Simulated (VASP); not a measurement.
# CuP (Fm-3m) in VASP: reference runs

How does CuP come out in PBE? The cell is run as given and disturbed.

All numbers are computed with VASP 6.6.1; they aren't measurements. Logs are shortened: lines on timing, memory, paths and dates and some standing lists are left out, and cuts for length are marked.

## (1) The structure

Symmetry: Fm-3m, No. 225, cubic system. Conventional cell: a = 4.846 Å, b = 4.846 Å, c = 4.846 Å, α = 90.00°, β = 90.00°, γ = 90.00°. Cu (site symmetry m-3m) has 6 P at 2.42 Å as nearest neighbours. P (site symmetry m-3m) has 6 Cu at 2.42 Å as nearest neighbours.

The cell was built by a generator and needn't be a form met in nature.

## (2) Single point, PBE

File INCAR:

```
PREC     = Accurate       # precision mode
ENCUT    = 520            # plane-wave cutoff, eV
EDIFF    = 1E-7           # SCF threshold, eV
ISMEAR   = -1             # smearing method
SIGMA    = 0.05           # smearing width, eV
LREAL    = False          # projectors in reciprocal space
LASPH    = True           # aspherical terms in the spheres
NELM     = 100            # most SCF steps
ALGO     = Normal         # electronic algorithm
ISIF     = 2              # what is computed and relaxed
LWAVE    = False          # write WAVECAR
LCHARG   = False          # write CHGCAR
GGA      = PE             # functional
NBANDS   = 15             # bands
```

File KPOINTS:

```
regular mesh
0
Gamma
  9 9 9
```

File POSCAR:

```
CuP
1.0
    0.0000000000      2.4229900000      2.4229900000
    2.4229900000      0.0000000000      2.4229900000
    2.4229900000      2.4229900000      0.0000000000
Cu P
1 1
Direct
    0.5000000000      0.5000000000      0.5000000000
    0.0000000000      0.0000000000      0.0000000000
```

Potentials or basis: VASP PAW PBE potentials, release 64 (Cu, P).

Launch:

```
> cat potpaw_PBE.64/Cu/POTCAR potpaw_PBE.64/P/POTCAR > POTCAR
> mpirun -np 1 vasp_std > vasp.out
```

OUTCAR:

```text
PREC = Accurate
   ENCUT = 520
   EDIFF = 1E-7
   ISMEAR = -1
   LREAL = False
   LASPH = True
   NELM = 100
   ISIF = 2
   GGA = PE

 ion  position               nearest neighbor table
   1  0.500  0.500  0.500-   2 2.42   2 2.42   2 2.42   2 2.42   2 2.42   2 2.42
   2  0.000  0.000  0.000-   1 2.42   1 2.42   1 2.42   1 2.42   1 2.42   1 2.42

  LATTYP: Found a face centered cubic cell.
 ALAT       =     4.8459800000

  Lattice vectors:

 A1 = (   0.0000000000,   2.4229900000,   2.4229900000)
 A2 = (   2.4229900000,   0.0000000000,   2.4229900000)
 A3 = (   2.4229900000,   2.4229900000,   0.0000000000)

Analysis of symmetry for initial positions (statically):
=====================================================================
 Subroutine PRICEL returns:
 Original cell was already a primitive cell.

 Routine SETGRP: Setting up the symmetry group for a
 face centered cubic supercell.

 Subroutine GETGRP returns: Found 48 space group operations
 (whereof 48 operations were pure point group operations)
 out of a pool of 48 trial point group operations.

The static configuration has the point symmetry O_h .

Analysis of symmetry for dynamics (positions and initial velocities):
=====================================================================
 Subroutine PRICEL returns:
 Original cell was already a primitive cell.

 Routine SETGRP: Setting up the symmetry group for a
 face centered cubic supercell.

 Subroutine GETGRP returns: Found 48 space group operations
 (whereof 48 operations were pure point group operations)
 out of a pool of 48 trial point group operations.

The dynamic configuration has the point symmetry O_h .

 Subroutine INISYM returns: Found 48 space group operations
 (whereof 48 operations are pure point group operations),
 and found     1 'primitive' translations

----------------------------------------------------------------------------------------

                                     Primitive cell

  volume of cell :      28.4502

  direct lattice vectors                    reciprocal lattice vectors
     0.000000000  2.422990000  2.422990000    -0.206356609  0.206356609  0.206356609
     2.422990000  0.000000000  2.422990000     0.206356609 -0.206356609  0.206356609
     2.422990000  2.422990000  0.000000000     0.206356609  0.206356609 -0.206356609

  length of vectors
     3.426625319  3.426625319  3.426625319     0.357420131  0.357420131  0.357420131

  position of ions in fractional coordinates (direct lattice)
     0.500000000  0.500000000  0.500000000
     0.000000000  0.000000000  0.000000000

  ion indices of the primitive-cell ions
   primitive index   ion index
                 1           1
                 2           2

----------------------------------------------------------------------------------------

 KPOINTS: regular mesh

Automatic generation of k-mesh.
 Grid dimensions read from file:
 generate k-points for:    9    9    9

 Generating k-lattice:

  Cartesian coordinates                     Fractional coordinates (reciprocal lattice)
    -0.022928512  0.022928512  0.022928512     0.111111111  0.000000000  0.000000000
     0.022928512 -0.022928512  0.022928512     0.000000000  0.111111111  0.000000000
     0.022928512  0.022928512 -0.022928512     0.000000000  0.000000000  0.111111111

  Length of vectors
     0.039713348  0.039713348  0.039713348

  Shift w.r.t. Gamma in fractional coordinates (k-lattice)
     0.000000000  0.000000000  0.000000000

 Subroutine IBZKPT returns following result:
 ===========================================

 Found     35 irreducible k-points:

 Following reciprocal coordinates:
            Coordinates               Weight
  0.000000  0.000000  0.000000      1.000000
  0.111111  0.000000  0.000000      8.000000
  0.222222  0.000000  0.000000      8.000000
  0.333333  0.000000  0.000000      8.000000
  0.444444  0.000000  0.000000      8.000000
  0.111111  0.111111  0.000000      6.000000
[... 16 lines left out ...]
 -0.333333  0.333333  0.000000     12.000000
  0.444444  0.444444  0.000000      6.000000
 [... further k-points ...]
   k-points           NKPTS =     35   k-points in BZ     NKDIM =     35   number of bands    NBANDS=     15
   number of dos      NEDOS =    301   number of ions     NIONS =      2
   total plane-waves  NPLWV =  21952
   dimension x,y,z NGX =    28 NGY =   28 NGZ =   28
   dimension x,y,z NGXF=    56 NGYF=   56 NGZF=   56
   ions per type =               1   1
   NGX,Y,Z   is equivalent  to a cutoff of  13.58, 13.58, 13.58 a.u.
   NGXF,Y,Z  is equivalent  to a cutoff of  27.17, 27.17, 27.17 a.u.
 SYSTEM =  unknown system
   PREC   = accura    normal or accurate (medium, high low for compatibility)
   ISTART =      0    job   : 0-new  1-cont  2-samecut
   ICHARG =      2    charge: 1-file 2-atom 10-const
   ISPIN  =      1    spin polarized calculation?
   LNONCOLLINEAR =      F non collinear calculations
   LSORBIT =      F    spin-orbit coupling
   LASPH  =      T    aspherical Exc in radial PAW
   ENCUT  =  520.0 eV  38.22 Ry    6.18 a.u.   6.37  6.37  6.37*2*pi/ulx,y,z
   NELM   =    100;   NELMIN=  2; NELMDL= -5     # of ELM steps
   EDIFF  = 0.1E-06   stopping-criterion for ELM
   LREAL  =      F    real-space projection
   EDIFFG = 0.1E-05   stopping-criterion for IOM
   NSW    =      0    number of steps for IOM
   IBRION =     -1    ionic relax: 0-MD 1-quasi-New 2-CG
   NFREE  =      0    steps in history (QN), initial steepest desc. (CG)
   ISIF   =      2    stress and relaxation
   ISYM   =      2    0-nonsym 1-usesym 2-fastsym
   POTIM  = 0.5000    time-step for ionic-motion
   TEBEG  =    0.0;   TEEND  =   0.0 temperature during run
   PSTRESS=    0.0 pullay stress
   NELECT =      16.0000    total number of electrons
   NUPDOWN=      -1.0000    fix difference up-down
   EMIN   =  10.00;   EMAX   =-10.00  energy-range for DOS
   EFERMI =   0.00;   METHOD = LEGACY
   ISMEAR =    -1;   SIGMA  =   0.05  broadening in eV -4-tet -1-fermi 0-gaus
   EFERMI_NEDOS =   21; number of points for ismear=-14 and -15
   IALGO  =     38    algorithm
   IMIX   =      4    mixing-type and parameters
     AMIX     =   0.40;   BMIX     =  1.00
     AMIX_MAG =   1.60;   BMIX_MAG =  1.00
  volume/ion in A,a.u.               =      14.23        96.00
  Fermi-wavevector in a.u.,A,eV,Ry     =   1.351304  2.553595 24.844561  1.826024
  Thomas-Fermi vector in A             =   2.478737
   LORBIT       =      0    0 simple, 1 ext, 2 COOP (PROOUT), +10 PAW based schemes
   GGA     = PE    functional components
   LHFCALC =     F    Hartree Fock is set to
   AEXX    =    0.0000 exact exchange contribution
   IVDW    =     0    specifies the selected vdW correction
   LEPSILON=     F    determine dielectric tensor
   LRPA    =     F    only Hartree local field effects (RPA)
 non-spin polarized calculation
  energy-cutoff  :      520.00
  volume of cell :       28.45
 maximum number of plane-waves:       779
 NGX is ok and might be reduce to    28
   NGX = 13   NGY = 13   NGZ = 13

 number of electron      15.9999989 magnetization

 Free energy of the ion-electron system (eV)
  ---------------------------------------------------
  ext. energy  EPLUGINS =         0.00000000
  ---------------------------------------------------
  free energy    TOTEN  =        -8.70638782 eV

  energy without entropy =       -8.69829685  energy(sigma->0) =       -8.70234233

 E-fermi :   7.5030     XC(G=0): -11.5431

 val. band max:        7.3988920307   @ k =  -0.4444   0.2222   0.1111
 cond. band min:       7.5714384302   @ k =   0.2222   0.2222   0.0000
 fundamental gap:      0.1725463995
 Fermi energy:         7.5030101444

 k-point     1 :       0.0000    0.0000    0.0000
  band No.  band energies     occupation
      1      -5.7249      2.00000
      2       4.0109      2.00000
      3       4.0109      2.00000
      4       4.0577      2.00000
      5       4.0577      2.00000
      6       4.0577      2.00000
      7       8.6929      0.00000
      8       8.6929      0.00000
      9       8.6929      0.00000
     10      14.3104      0.00000
     11      16.8487      0.00000
     12      16.8487      0.00000
     13      16.8487      0.00000
     14      19.8546      0.00000
     15      20.5182      0.00000

 k-point     2 :       0.1111    0.0000    0.0000
  band No.  band energies     occupation
      1      -5.5205      2.00000
      2       3.8981      2.00000
      3       3.8981      2.00000
      4       3.9567      2.00000
      5       4.1014      2.00000
      6       4.1014      2.00000
      7       7.6859      0.05026
      8       8.8318      0.00000
      9       8.8318      0.00000
     10      14.8699      0.00000
     11      16.3680      0.00000
     12      16.9228      0.00000
     13      16.9228      0.00000
     14      18.8035      0.00000
     15      18.8035      0.00000

 k-point     3 :       0.2222    0.0000    0.0000
  band No.  band energies     occupation
      1      -4.9232      2.00000
      2       3.4622      2.00000
      3       3.6252      2.00000
      4       3.6252      2.00000
      5       4.2305      2.00000
      6       4.2305      2.00000
      7       6.0276      2.00000
      8       9.1821      0.00000
      9       9.1821      0.00000
     10      14.1203      0.00000
     11      15.9296      0.00000
     12      15.9296      0.00000
     13      17.7491      0.00000
     14      18.7859      0.00000
     15      18.7859      0.00000

 k-point     4 :       0.3333    0.0000    0.0000
  band No.  band energies     occupation
      1      -4.0050      2.00000
      2       2.1517      2.00000
      3       3.3503      2.00000
      4       3.3503      2.00000
      5       4.3855      2.00000
      6       4.3855      2.00000
      7       5.1740      2.00000
      8       9.6209      0.00000
      9       9.6209      0.00000
     10      13.1639      0.00000
     11      14.4757      0.00000
     12      14.4757      0.00000
     13      18.8507      0.00000
     14      20.1965      0.00000
     15      20.1965      0.00000
[... 307 lines left out ...]
 k-point    22 :      -0.4444    0.3333    0.0000
  band No.  band energies     occupation
      1      -2.4279      2.00000
      2       2.0908      2.00000
      3       2.8662      2.00000
      4       3.6446      2.00000
      5       4.5485      2.00000
      6       4.5722      2.00000
      7       4.8400      2.00000
      8       5.6911      2.00000
      9       7.0730      1.99963
     10      10.8297      0.00000
     11      15.0012      0.00000
     12      18.7018      0.00000
     13      19.4893      0.00000
     14      22.4051      0.00000
     15      22.7414      0.00000

 k-point    23 :      -0.3333    0.3333    0.0000
  band No.  band energies     occupation
      1      -2.3929      2.00000
      2       1.8841      2.00000
      3       2.6278      2.00000
      4       3.3970      2.00000
      5       4.5169      2.00000
      6       4.5568      2.00000
      7       5.2341      2.00000
      8       5.2921      2.00000
      9       8.0359      0.00005
     10      11.5504      0.00000
     11      16.7932      0.00000
     12      17.1683      0.00000
     13      18.4164      0.00000
     14      20.7099      0.00000
     15      21.8831      0.00000

 k-point    24 :       0.4444    0.4444    0.0000
  band No.  band energies     occupation
      1      -2.6428      2.00000
      2       2.0362      2.00000
      3       3.5777      2.00000
      4       4.2228      2.00000
      5       4.5615      2.00000
      6       4.5615      2.00000
      7       5.5549      2.00000
      8       5.9014      2.00000
      9       5.9014      2.00000
     10       9.0579      0.00000
     11      13.1448      0.00000
     12      22.4292      0.00000
     13      22.4292      0.00000
     14      23.1866      0.00000
     15      23.2035      0.00000

 [... further k-points ...]

------------------------ aborting loop because EDIFF is reached ----------------------------------------

  FORCE on cell =-STRESS in cart. coord.  units (eV):
  Direction    XX          YY          ZZ          XY          YZ          ZX
  --------------------------------------------------------------------------------------
  -------------------------------------------------------------------------------------
  Total       -0.0132450     -0.0132450     -0.0132450      0.0000000      0.0000000     -0.0000000
  in kB       -0.7458976     -0.7458976     -0.7458976      0.0000000      0.0000000     -0.0000000
  external PRESSURE =      -0.7458976 kB  Pullay stress =       0.0000000 kB

 VOLUME and BASIS-vectors are now :
 -----------------------------------------------------------------------------
  energy-cutoff  :      520.00
  volume of cell :       28.45
      direct lattice vectors                 reciprocal lattice vectors
     0.000000000  2.422990000  2.422990000    -0.206356609  0.206356609  0.206356609
     2.422990000  0.000000000  2.422990000     0.206356609 -0.206356609  0.206356609
     2.422990000  2.422990000  0.000000000     0.206356609  0.206356609 -0.206356609

 POSITION                                       TOTAL-FORCE (eV/Angst)
 -----------------------------------------------------------------------------------
      2.42299      2.42299      2.42299        -0.000000     -0.000000      0.000000
      0.00000      0.00000      0.00000         0.000000      0.000000     -0.000000
 -----------------------------------------------------------------------------------
    total drift:                                0.000000      0.000000      0.000000

  FREE ENERGIE OF THE ION-ELECTRON SYSTEM (eV)
  ---------------------------------------------------
  free  energy   TOTEN  =        -8.7063878181 eV

  energy  without entropy=       -8.6982968452  energy(sigma->0) =       -8.70234233
```

It took 10 s on 1 thread of Intel Xeon 6975P-C (Granite Rapids), shared host; peak memory 0.16 GiB.

What came out:

* Free energy: -8.7064 eV
* Pressure: -0.1 GPa
* Band gap on the k mesh: none (metal or under the smearing width)

## (3) Single point, PBE (atoms moved at random, drawn with an rms of 0.05 Å)

INCAR, as its differences from that of step 2:

```diff
@@ -7,3 +7,3 @@
 LASPH    = True           # aspherical terms in the spheres
-NELM     = 100            # most SCF steps
+NELM     = 60             # most SCF steps
 ALGO     = Normal         # electronic algorithm
@@ -11,4 +11,6 @@
 LWAVE    = False          # write WAVECAR
-LCHARG   = False          # write CHGCAR
+LCHARG   = True           # write CHGCAR
 GGA      = PE             # functional
+LELF     = True           # ELF
+LVHAR    = True         
 NBANDS   = 15             # bands
```

File KPOINTS:

```
Automatic mesh
0
Gamma
  9 9 9
```

File POSCAR:

```
CuP
1.0
    0.0000000000      2.4229900000      2.4229900000
    2.4229900000      0.0000000000      2.4229900000
    2.4229900000      2.4229900000      0.0000000000
Cu P
1 1
Direct
    0.5117700000      0.4801610000      0.5064240000
    0.0068830000      0.0050950000     -0.0067510000
```

Potentials or basis: VASP PAW PBE potentials, release 64 (Cu, P).

Launch:

```
> cat potpaw_PBE.64/Cu/POTCAR potpaw_PBE.64/P/POTCAR > POTCAR
> mpirun -np 1 vasp_std > vasp.out
```

It took 94 s on 1 thread of Intel Xeon 6975P-C (Granite Rapids), shared host; peak memory 0.28 GiB.

Results (log left out):

```
Free energy            : -8.6970 eV
Pressure               : 0.2 GPa
Largest force          : 0.265 eV/Å
Band gap on the k mesh : none (metal or under the smearing width)
```

Forces in eV/Å, atoms in the order of the input:
```
Cu   0.105 -0.163  0.181
P   -0.105  0.163 -0.181
```

Stress tensor (GPa, compression positive):
```
 0.01  0.02 -0.02
 0.02  0.21  0.03
-0.02  0.03  0.29
```

Levels at points of the mesh, in eV from the Fermi level:
| k point | band 6 | band 7 | band 8 | band 9 | band 10 | band 11 |
| --- | --- | --- | --- | --- | --- | --- |
| (0.00, 0.00, 0.00) | -3.45 | 1.21 | 1.21 | 1.22 | 6.80 | 9.31 |
